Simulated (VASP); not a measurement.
Calculation: PW91 GGA, VASP's PBE PAW potentials (set 64) (plane waves; VASP).

The input files of a VASP run:

KPOINTS:
```
kpoints
0
G
13 13 13
0 0 0
```

### POSCAR
```
TaC
1.0
  0.0000000000   2.2300000000   2.2300000000
  2.2300000000   0.0000000000   2.2300000000
  2.2300000000   2.2300000000   0.0000000000
Ta C
1 1
Cart
  0.0000000000   0.0000000000   0.0000000000
  2.2300000000   2.2300000000   2.2300000000
```

**INCAR**
```
SYSTEM = TaC
PREC = Accurate
ENCUT = 520
EDIFF = 1E-6
NELM = 100
ALGO = Normal
LREAL = .FALSE.
LASPH = .TRUE.
ISMEAR = 1
SIGMA = 0.1
GGA = 91
LMAXMIX = 6
LWAVE = .FALSE.
LCHARG = .FALSE.
IBRION = 2
ISIF = 3
NSW = 60
EDIFFG = -0.01
```

POTCAR, in this order: Ta_pv C (PBE.64 set). Program: vasp_std.

Unless said otherwise, spin-orbit coupling is left out, though it shifts the bands of the heavy elements here.

Predict the energy per atom (σ→0), volume per atom, band gap (on the k-mesh).

```yaml
energy per atom (σ→0): -11.073 eV/atom
band gap (on the k-mesh): none (metal, semimetal or under 0.01 eV)
volume_per_atom: 11.28 Å³/atom
```

### OSZICAR
```
...
       N       E                     dE             d eps       ncg     rms          rms(c)
DAV:   1    -0.222416168028E+02   -0.12936E+00   -0.32656E+00  1863   0.252E+01    0.340E+00
DAV:   2    -0.221665434686E+02    0.75073E-01   -0.11401E-01  1878   0.441E+00    0.125E+00
DAV:   3    -0.221475025007E+02    0.19041E-01   -0.39738E-02  1968   0.228E+00    0.191E-01
DAV:   4    -0.221468380279E+02    0.66447E-03   -0.23787E-03  2226   0.584E-01    0.178E-01
DAV:   5    -0.221469225018E+02   -0.84474E-04   -0.20295E-04  2169   0.141E-01    0.192E-02
DAV:   6    -0.221469234058E+02   -0.90403E-06   -0.85090E-06  2151   0.334E-02
   3 F= -.22146923E+02 E0= -.22146768E+02  d E =-.664388E-02
```

The compound is TaC in the rock salt structure. This run relaxes it. Symmetry was kept, so distortions that lower it aren't found. The electron count is odd and the run is not spin-polarised, which forces a metal.
